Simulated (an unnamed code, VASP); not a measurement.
**Cross-check of WSeS between VASP and the unnamed code**

Wanted: the spread between two codes on one cell, functional and k mesh. The structure shown is the start of the unnamed-code relaxation below; VASP solves that cell, so the two are compared at the walk's first step.

Calculated with the unnamed code; plane waves, with VASP 6.6.1 beside it; PBEsol.

## (1) Set-up

The cell holds 3 atoms: 1 W, 1 S and 1 Se. Its edges and angles: a = 3.207 Å, b = 3.328 Å, c = 30.400 Å, α = 90.0°, β = 90.0°, γ = 118.8°. Vacuum lies along c.

## (2) the unnamed code: relaxation, PBEsol

The unnamed code runs on its PAW soft_1 files.

The two programs are compared at the cell with which this relaxation starts, whose forces are those of its first step.

input.yaml reads:

```yaml
crystal:
  lattice:
    - [3.2069962185, 0.0, 0.0]
    - [-1.6034981092, 2.916207205, 0.0]
    - [0.0, 0.0, 30.4]
  atoms:
    - { symbol: W, position: [0.3348532924, 0.6697065847, 0.3297432171] }
    - { symbol: S, position: [0.665784419, 0.3315688379, 0.3794023621] }
    - { symbol: Se, position: [0.6660289553, 0.3320579106, 0.2744070523] }
  periodic: [true, true, false]
kpoints:
  mp_grid: { grid: [12, 12, 1] }
hamiltonian:
  xc: pbesol
  pseudopotentials: { kind: paw, paw: { folder: soft_1 }, xc_functional: pbe }
scf:
  occupations: { method: fixed }
output:
  forces: true
  stress: true
  eigenvalues: true
relax:
  adjacent_minimum: "off"
  f_tol: 0.001
  max_steps: 60
```

The run is started by

```sh
> dft run input.yaml --threads 4 --pin off --max-ram 16384MiB --backend cpu --events-out ev --progress --plain --runs-dir out
```

Numbers of over 12 decimals in the logs are rounded to 6 here.

Output:

```text
Warning: output.stress: scf.convergence.dr2_threshold = 1e-9 eV (the default of a walk held to its f_tol) is looser than the 3e-10 eV advised for a printed stress (1e-10 eV for each atom of the cell: 3). What an SCF threshold leaves in a stress goes as its square root, and in the free energy as the threshold itself, and one threshold admits the most on a small cell: [figures from the program's tests cut] Every solve  [...]
Engine: dft, aarch64-unknown-linux-gnu
Pseudopotentials: kind: paw
Pseudopotential: W, paw, valence charge 14, recommended cutoff 420 eV (normal), soft_1/W.paw
Pseudopotential: S, paw, valence charge 6, recommended cutoff 420 eV (normal), soft_1/S.paw
Pseudopotential: Se, paw, valence charge 16, recommended cutoff 420 eV (normal), soft_1/Se.paw
Functional definition: PBEsol
  exchange = pbesol_x
  correlation = pbesol_c
Crystal: 3 atoms, lattice volume = 284.309 Å³
Basis set: ecut = 420 eV, 5649 PW (Γ), exchange–correlation on 48×48×432 points (8 copies of the dense FFT grid, shifted against one another)
Bands: 22, of which v1, the nominal top of the filled ones, is band 18 counted from 1 (17 counted from 0)
Symmetry: 2 space group operations
Space group: Cm (ITA 8), of the structure as read, at distance tolerance 6.6e-5 Å
k-points: 43 of 144 (time reversal used)
Non-local potential: W, projectors of the file, l = 0: 3, l = 1: 2, l = 2: 2, l = 3: 1
Non-local potential: S, projectors of the file, l = 0: 2, l = 1: 2, l = 2: 1
Non-local potential: Se, projectors of the file, l = 0: 2, l = 1: 2, l = 2: 3, l = 3: 1
PAW form: soft (Blöchl's): semilocal exchange-correlation on the pseudo side does not see the compensation charge
PAW frozen core: W, regenerated for the run's functional, and the local potential with it (the file was generated under x = pbe(κ = 0.804, μ = 0.219515), c = pbe(β = 0.066725))
PAW frozen core: S, regenerated for the run's functional, and the local potential with it (the file was generated under x = pbe(κ = 0.804, μ = 0.219515), c = pbe(β = 0.066725))
PAW frozen core: Se, regenerated for the run's functional, and the local potential with it (the file was generated under x = pbe(κ = 0.804, μ = 0.219515), c = pbe(β = 0.066725))
PAW one-centre angular grid: W, 590 points (default); XC on 64 Gauss nodes
PAW one-centre angular grid: S, 110 points (default); XC on 64 Gauss nodes
PAW one-centre angular grid: Se, 590 points (default); XC on 64 Gauss nodes
Initial density: superposition of atomic densities (neutral atoms: chi_scale 0, normalization atom)
Initial wavefunctions: pseudopotential atomic-orbital guess
Functional: x = pbesol(κ = 0.804, μ = 0.123457), c = pbesol(β = 0.046)
SCF iter   1: F=—  HF=-16569.181597 eV  |F-HF|=—  |Δ(HF+E_count)|=         —  Δρ=1.81e-2  dr2=1.35e0  ethr=3.10e-3  ⟨swp⟩=7.5  Hψ=5425  notcnv=0  defer=78
preconditioner: auto → Resta (q_TF=auto, 1.933 Å⁻¹)  ε∞=2.2  [insulator: Δε(μ)=1.295 eV  Ē_g=8.649 eV  n_scr=18 (ndim 8)  ℏωp=9.3 eV  f_vac=0.764  ε∞_Penn≈2.2  vacuum switching on, ρ_ref=5.4e-3 e/Å³]
SCF iter   2: F=—  HF=-16568.897553 eV  |F-HF|=—  |Δ(HF+E_count)|=   2.84e-1  Δρ=8.94e-3  dr2=8.54e-1  ethr=3.10e-3  ⟨swp⟩=4.2  Hψ=2091  notcnv=0  defer=84
SCF iter   3: F=—  HF=-16568.896442 eV  |F-HF|=—  |Δ(HF+E_count)|=   1.11e-3  Δρ=6.61e-3  dr2=1.03e0  ethr=2.37e-3  ⟨swp⟩=4.1  Hψ=1653  notcnv=0  defer=76
SCF iter   4: F=—  HF=-16568.794772 eV  |F-HF|=—  |Δ(HF+E_count)|=   1.02e-1  Δρ=2.40e-3  dr2=1.71e-2  ethr=2.37e-3  ⟨swp⟩=3.3  Hψ=1517  notcnv=0  defer=83
SCF iter   5: F=—  HF=-16568.799711 eV  |F-HF|=—  |Δ(HF+E_count)|=   4.94e-3  Δρ=1.53e-3  dr2=7.50e-3  ethr=4.76e-5  ⟨swp⟩=4.1  Hψ=2194  notcnv=0  defer=86
SCF iter   6: F=—  HF=-16568.798237 eV  |F-HF|=—  |Δ(HF+E_count)|=   1.47e-3  Δρ=3.07e-4  dr2=3.99e-4  ethr=2.08e-5  ⟨swp⟩=3.8  Hψ=2086  notcnv=0  defer=86
SCF iter   7: F=—  HF=-16568.798308 eV  |F-HF|=—  |Δ(HF+E_count)|=   7.12e-5  Δρ=1.29e-4  dr2=4.46e-5  ethr=1.11e-6  ⟨swp⟩=3.0  Hψ=1777  notcnv=0  defer=86
SCF iter   8: F=—  HF=-16568.798326 eV  |F-HF|=—  |Δ(HF+E_count)|=   1.75e-5  Δρ=2.51e-5  dr2=7.58e-6  ethr=1.24e-7  ⟨swp⟩=3.8  Hψ=2267  notcnv=0  defer=86
SCF iter   9: F=—  HF=-16568.798325 eV  |F-HF|=—  |Δ(HF+E_count)|=   1.48e-6  Δρ=1.00e-5  dr2=5.95e-7  ethr=2.11e-8  ⟨swp⟩=3.5  Hψ=1974  notcnv=0  defer=86
iter 10 did not close the SCF: its close was put off until two iterations running show no level that it waits for move by more than its bar (scf_convergence_deferred on its scf_iter line)
SCF iter  10: F=-16568.798324 eV  HF=-16568.798324 eV  |F-HF|=3.07e-8  |Δ(HF+E_count)|=   5.29e-8  Δρ=3.16e-6  dr2=6.47e-8  ethr=2.78e-10  ⟨swp⟩=17.8  Hψ=8068  notcnv=0
SCF iter  11: F=-16568.798324 eV  HF=-16568.798324 eV  |F-HF|=2.32e-9  |Δ(HF+E_count)|=   1.37e-8  Δρ=3.77e-7  dr2=5.17e-10  ethr=1.80e-10  ⟨swp⟩=4.4  Hψ=4295  notcnv=0
SCF 1 converged in 11 iterations: F = -16568.798324 eV  dr2 = 5.17e-10
  greatest PAW one-centre occupation: 1.000 electrons in one spin orbital (limit 2), on the Se atom at site 2 (counted from 0), in its partial waves of l = 2
relax step   1: F+E_penalty+E_count = -16568.79832449 eV  Δ(F+E_penalty+E_count) = +0.000e0 eV  max|allowed force component| = 1.086e-1 eV/Å  Δτ_max = 0.0000 Å  (11 SCF iters, dr2 threshold 1.00e-7 eV, accepted)
[...]
relax step   2: F+E_penalty+E_count = -16568.79825579 eV  Δ(F+E_penalty+E_count) = +6.870e-5 eV  max|allowed force component| = 1.410e-1 eV/Å  Δτ_max = 0.0127 Å  (6 SCF iters, dr2 threshold 7.37e-7 eV, rejected (line search))
[...]
relax step   3: F+E_penalty+E_count = -16568.79900563 eV  Δ(F+E_penalty+E_count) = -6.811e-4 eV  max|allowed force component| = 6.355e-3 eV/Å  Δτ_max = 0.0060 Å  (6 SCF iters, dr2 threshold 1.00e-7 eV, accepted)
[...]
relax step   4: F+E_penalty+E_count = -16568.79900703 eV  Δ(F+E_penalty+E_count) = -1.400e-6 eV  max|allowed force component| = 1.402e-3 eV/Å  Δτ_max = 0.0002 Å  (4 SCF iters, dr2 threshold 2.52e-9 eV, accepted)
[...]
relax step   5: F+E_penalty+E_count = -16568.79900718 eV  Δ(F+E_penalty+E_count) = -1.444e-7 eV  max|allowed force component| = 3.227e-5 eV/Å  Δτ_max = 0.0001 Å  (5 SCF iters, accepted)
SCF converged after 5 iterations
Free energy (F): -16568.799007 eV
Harris-Foulkes:  -16568.799007 eV  (|F-HF|=8.08e-10)
Internal energy: -16568.799007 eV  (E = F + TS)
E sigma→0 (E₀):  -16568.799007 eV
Fermi energy:    -5.414222 eV
--- Per-component energies (eV) ---
  E_band       = -1146.232499
  E_kinetic    = 637.728850
  E_local      = -80378.046958  (includes V_loc(G=0)·N_el)
  E_nonlocal   = -340.630829
  E_hartree    = 39850.633589
  E_xc         = -438.245955
  E_vxc        = -403.733405  (∫ρ·V_xc dr)
  E_paw        = -11129.534122  (= ΣΔE_a)
  E_vpaw       = -362.816044  (= ΣTr[D̂ρ^β])
  E_aug_tail   = -0.000217  (compensation charges beyond the density's cutoff)
  E_ewald      = 35228.004375
  E_core_change = 1.292259  (= ΣΔE_core)
  E_smearing   = -0.000000  (= −TS)
  E_closure    = -0.000000  (closes the sum)
  Σ components = -16568.799007   (vs F -16568.799007, Δ=0.00e0)
--- Forces (eV/Å), atoms counted from 1 ---
  atom   1  W      0.00000000     0.00003262     0.00001711
  atom   2  S     -0.00000000    -0.00000873    -0.00001462
  atom   3  Se    -0.00000000    -0.00002285    -0.00000306
  max |Σ_I F_I| component: 1.05e-6 eV/Å
--- 2D stress c σ (N/m, compression-positive) ---
       -1.195637      -0.000000       0.000000
       -0.000000      -5.989223       0.000000
        0.000000       0.000000       0.000000
  P = ½ c Tr σ = -3.5924 N/m
--- Band table (eV; the first three rows and the last of 43) ---
  k-point 0: bands = [... 14 lower, -7.5631, -7.1401, -6.7767, -5.4142, -2.8202, -2.6460, -2.5331, -2.1396]
  k-point 1: bands = [... 14 lower, -7.9081, -6.9769, -6.9002, -5.5060, -3.0050, -2.8736, -2.3774, -2.2315]
  k-point 2: bands = [... 14 lower, -7.9181, -7.1233, -6.9611, -5.8441, -3.4026, -2.8311, -2.5448, -1.9124]
  k-point 42: bands = [... 14 lower, -8.9842, -8.6463, -7.2313, -6.2187, -3.3183, -2.3939, -2.2723, -0.7859]
--- Relaxed structure (5 steps of the walk, 4 accepted, 0 SCFs on fresh bases) ---
  F+E_penalty+E_count = -16568.79900718 eV   max|allowed force component| = 3.227e-5 eV/Å
  cell:  # Å, volume = 284.3089 Å³
    - [3.2069962185, -2.749289475399627e-11, 0.0]
    - [-1.603498109225, 2.916207, 0.0]
    - [0.0, 0.0, 30.4]
  atoms:
    - { symbol: W, position: [0.335163, 0.670326, 0.329745] }
    - { symbol: S, position: [0.665600, 0.331200, 0.379209] }
    - { symbol: Se, position: [0.665903, 0.331807, 0.274599] }
```

The job ended after 41 s (4 threads of Arm Neoverse V1, shared host; peak memory 0.71 GiB).

The column dr2 measures how far the density is from self-consistency, as an energy; F and HF (Harris–Foulkes) agree once it is small.

## (3) VASP: single point, PBEsol, start cell, pair 1

The same cell, functional and mesh now go to VASP, with its own data sets.

Lines of VASP's logs that name or quote its potential files are left out.

INCAR reads:

```
SYSTEM = WSeS
PREC = Accurate
ENCUT = 520
EDIFF = 1E-06
NELM = 120
ISMEAR = 0
SIGMA = 0.01
LREAL = .FALSE.
ALGO = Normal
GGA = PS
NBANDS = 15
LASPH = .TRUE.
LORBIT = 11
LWAVE = .FALSE.
LCHARG = .FALSE.
ISIF = 2
LDIPOL = .TRUE.
IDIPOL = 3
DIPOL = 0.5 0.5 0.328
LVHAR = .TRUE.
GGA_COMPAT = .FALSE.
EFERMI = MIDGAP
NELMDL = -8
KPAR = 2
```

POSCAR reads:

```
WSeS
1.0
    3.2069962185      0.0000000000      0.0000000000
   -1.6034981092      2.9162072050      0.0000000000
    0.0000000000      0.0000000000     30.4000000000
W S Se
1 1 1
Direct
    0.3348532636      0.6697065273      0.3297432237
    0.6657843445      0.3315686891      0.3794023684
    0.6660290116      0.3320580233      0.2744070395
```

KPOINTS reads:

```
Automatic mesh
0
Gamma
12 12 1
0 0 0
```

Potentials, in the order of the species: W, S and Se (PBE family, release 64).

The run is started by

```sh
> mpirun -np 2 vasp_std
```

Output:

```text
[banner, memory and clock lines left out]
running    2 mpi-ranks, on    1 nodes
 distrk:  each k-point on    1 cores,    2 groups
 distr:  one band on    1 cores,    1 groups

 POSCAR found type information on POSCAR W S Se
 POSCAR found :  3 types and       3 ions
|                                                                             |
|               ----> ADVICE to this user running VASP <----                  |
|                                                                             |
|     You enforced a specific xc type in the INCAR file but a different       |
|     [... a line on the potential file left out ...]
|     I HOPE YOU KNOW WHAT YOU ARE DOING!                                     |
|                                                                             |

 LDA part: xc-table for (Slater+PW92), standard interpolation
 POSCAR, INCAR and KPOINTS ok, starting setup
 FFT: planning ... GRIDC
 FFT: planning ... GRID_SOFT
 FFT: planning ... GRID
 WAVECAR not read
 entering main loop
       N       E                     dE             d eps       ncg     rms          rms(c)
DAV:   1     0.135529689096E+03    0.13553E+03   -0.55893E+03  1298   0.837E+02
DAV:   2    -0.738048421720E+01   -0.14291E+03   -0.13345E+03  2236   0.157E+02
DAV:   3    -0.250939971696E+02   -0.17714E+02   -0.17590E+02  1822   0.698E+01
DAV:   4    -0.254583107221E+02   -0.36431E+00   -0.36302E+00  1691   0.126E+01
DAV:   5    -0.254663934753E+02   -0.80828E-02   -0.80790E-02  1766   0.177E+00
DAV:   6    -0.254667218812E+02   -0.32841E-03   -0.32839E-03  1795   0.373E-01
DAV:   7    -0.254667357616E+02   -0.13880E-04   -0.13880E-04  1810   0.711E-02
DAV:   8    -0.254667364693E+02   -0.70763E-06   -0.70763E-06  1676   0.158E-02    0.244E+01
DAV:   9    -0.244055700841E+02    0.10612E+01   -0.29689E+00  2005   0.125E+01    0.101E+01
DAV:  10    -0.242691158652E+02    0.13645E+00   -0.11091E+00  1724   0.826E+00    0.554E+00
DAV:  11    -0.241849459922E+02    0.84170E-01   -0.16711E-01  1661   0.353E+00    0.739E-01
DAV:  12    -0.241838759856E+02    0.10700E-02   -0.28683E-02  1829   0.116E+00    0.280E-01
DAV:  13    -0.241826007595E+02    0.12752E-02   -0.44748E-03  1815   0.491E-01    0.159E-01
DAV:  14    -0.241824997651E+02    0.10099E-03   -0.44157E-04  1836   0.155E-01    0.814E-02
[...]
DAV:  20    -0.241828885793E+02   -0.38721E-04   -0.14960E-06  1630   0.636E-03    0.174E-03
DAV:  21    -0.241829087657E+02   -0.20186E-04   -0.70874E-07  1516   0.364E-03    0.277E-03
DAV:  22    -0.241829238163E+02   -0.15051E-04   -0.35381E-07  1519   0.222E-03    0.133E-03
DAV:  23    -0.241829296922E+02   -0.58760E-05   -0.18989E-07  1443   0.135E-03    0.564E-04
DAV:  24    -0.241829330342E+02   -0.33420E-05   -0.69750E-08  1345   0.858E-04    0.324E-04
DAV:  25    -0.241829363615E+02   -0.33273E-05   -0.96054E-08  1282   0.959E-04    0.314E-04
DAV:  26    -0.241829374858E+02   -0.11243E-05   -0.20826E-08  1310   0.570E-04    0.284E-04
DAV:  27    -0.241829377270E+02   -0.24113E-06   -0.29189E-09  1380   0.229E-04
   1 F= -.24182938E+02 E0= -.24182938E+02  d E =0.000000E+00
```

Parts of OUTCAR (step 3):

```text
ion  position               nearest neighbor table
   1  0.335  0.670  0.330-   2 2.41   2 2.41   2 2.45   3 2.52   3 2.52   3 2.56
   2  0.666  0.332  0.379-   1 2.41   1 2.41   1 2.45
   3  0.666  0.332  0.274-   1 2.52   1 2.52   1 2.56

  LATTYP: Found a base centered orthorhombic cell.
 ALAT       =     3.2069962185
 B/A-ratio  =     1.8186533481
 C/A-ratio  =     9.4792752871

 Subroutine GETGRP returns: Found  2 space group operations
 (whereof  2 operations were pure point group operations)

The static configuration has the point symmetry C_1h.

 Found     43 irreducible k-points:

   k-points           NKPTS =     43   k-points in BZ     NKDIM =     43   number of bands    NBANDS=     15

   dimension x,y,z NGX =    24 NGY =   28 NGZ =  240
   dimension x,y,z NGXF=    48 NGYF=   56 NGZF=  480

   ENCUT  =  520.0 eV  38.22 Ry    6.18 a.u.   5.96  6.19 56.52*2*pi/ulx,y,z

   NELECT =      18.0000    total number of electrons

 k-points in reciprocal lattice and weights: Automatic mesh
   0.00000000  0.00000000  0.00000000       0.007
   0.08333333  0.00000000  0.00000000       0.028
   0.16666667  0.00000000  0.00000000       0.028
   0.25000000  0.00000000  0.00000000       0.028
   0.33333333  0.00000000  0.00000000       0.028
   0.41666667 -0.00000000  0.00000000       0.028
   0.50000000  0.00000000  0.00000000       0.014
   0.00000000  0.08333333  0.00000000       0.014
   0.08333333  0.08333333  0.00000000       0.028
[...]
0.16666667  0.41666667  0.00000000       0.014
   0.00000000  0.50000000  0.00000000       0.007

 dipolmoment           0.000000      0.000000      0.034467 electrons x Angstroem

 average (electrostatic) potential at core
       1 -48.7659       2 -94.7439       3 -61.3745

 E-fermi :  -2.5813

 k-point     1 :       0.0000    0.0000    0.0000
  band No.  band energies     occupation
    ...
      5      -5.9325      2.00000
      6      -5.4000      2.00000
      7      -4.9352      2.00000
      8      -4.5935      2.00000
      9      -3.2800      2.00000
     10      -0.6659      0.00000
     11      -0.4738      0.00000
     12      -0.3525      0.00000
     13       0.0142      0.00000
     14       1.1119      0.00000
    ...

 k-point     2 :       0.0833    0.0000    0.0000
  band No.  band energies     occupation
    ...
      5      -6.1071      2.00000
      6      -5.6312      2.00000
      7      -5.0248      2.00000
      8      -4.5970      2.00000
      9      -3.3348      2.00000
     10      -0.6717      0.00000
     11      -0.6363      0.00000
     12      -0.3543      0.00000
     13      -0.2822      0.00000
     14       1.4374      0.00000
    ...

 k-point     3 :       0.1667    0.0000    0.0000
  band No.  band energies     occupation
    ...
      5      -6.1938      2.00000
      6      -6.0537      2.00000
      7      -5.3157      2.00000
      8      -4.6620      2.00000
      9      -3.5873      2.00000
     10      -1.0810      0.00000
     11      -0.7737      0.00000
     12      -0.6189      0.00000
     13       0.0997      0.00000
     14       1.9237      0.00000
    ...

  Total       -0.9486874     -3.7841359     -0.4513746     -0.0000000     -0.0029025     -0.0000000
  in kB       -5.3461765    -21.3248948     -2.5436495     -0.0000000     -0.0163567     -0.0000000
  external PRESSURE =      -9.7382402 kB  Pullay stress =       0.0000000 kB

  energy-cutoff  :      520.00
  volume of cell :      284.31
      direct lattice vectors                 reciprocal lattice vectors
     3.206996219  0.000000000  0.000000000     0.311818266  0.171455581  0.000000000
    -1.603498109  2.916207205  0.000000000     0.000000000  0.342911162  0.000000000
     0.000000000  0.000000000 30.400000000     0.000000000  0.000000000  0.032894737

 POSITION                                       TOTAL-FORCE (eV/Angst)
 -----------------------------------------------------------------------------------
     -0.00000      1.95300     10.02419         0.000000      0.044700      0.014515
      1.60350      0.96692     11.53383        -0.000000     -0.024508     -0.143601
      1.60350      0.96835      8.34197        -0.000000     -0.020192      0.129086
 -----------------------------------------------------------------------------------
    total drift:                                0.000000     -0.000130     -0.000145

  FREE ENERGIE OF THE ION-ELECTRON SYSTEM (eV)
  ---------------------------------------------------
  free  energy   TOTEN  =       -24.1829377270 eV

  energy  without entropy=      -24.1829377270  energy(sigma->0) =      -24.18293773

 vacuum level on the upper side and lower side of the slab         2.488         1.822

 total charge
# of ion       s       p       d       tot
------------------------------------------
    1        0.541   0.642   4.199   5.382
    2        1.349   2.332   0.000   3.680
    3        1.476   2.343   0.068   3.887
--------------------------------------------------
tot          3.365   5.316   4.267  12.948

[... 3 further parts left out ...]
```

This run has no spin polarisation, so a moment on W, if there is one, isn't seen.

## (4) Differences

Known differences besides the potentials themselves: fixed occupations in the unnamed code, narrow Gaussian smearing in VASP; the unnamed code cuts the interaction across the vacuum, VASP repeats the sheet with a dipole correction (LDIPOL); the data sets hold 36 valence electrons in the unnamed code (on its PAW soft_1 files) and 18 in VASP; the cutoff is 420 eV in the unnamed code and 520 eV in VASP; the unnamed code makes its cores anew for this functional, VASP keeps those of its PBE data sets. Total energies have different zeros and are not compared.

Forces (eV/Å; atoms numbered as in POSCAR):

| atom | unnamed code x, y, z | VASP x, y, z |
| --- | --- | --- |
| W1 | 0.000, 0.043, 0.004 | 0.000, 0.045, 0.015 |
| S2 | 0.000, -0.024, -0.109 | 0.000, -0.025, -0.144 |
| Se3 | 0.000, -0.019, 0.104 | 0.000, -0.020, 0.129 |

The forces differ by 15 meV/Å r.m.s., which is 22.0 % of the r.m.s. force of 0.067 eV/Å (both taken over all components). Where the cell holds vacuum, a pressure given here is an average over it and none of the material.

## (5) Further runs

Further runs change the set-up of one program: the unnamed code's method, potentials or start, or VASP's data sets, cutoff or form of LDA. The table gives that difference for each run.

| run | r.m.s. force difference (meV/Å) |
| --- | --- |
| as above | 15 |
| VASP with the data sets W, S and Se_sv_GW and a cutoff of 620 eV | 32 |

[end of part 1 of 2]

[Lines on the potential files, build, host, timing and source positions are cut from VASP's logs without a mark.]

[Logs are printed without paths, hosts, clocks, repeated set-up lines and the standing remarks that a program may print on its own settings, such as how far it seeks lower states.]

[Hosts, paths, dates, database ids (printed as entryN), source tags and the programs' standing remarks are cut or masked in the printed files.]

[VASP runs that did not converge can be left out without a line of their own.]
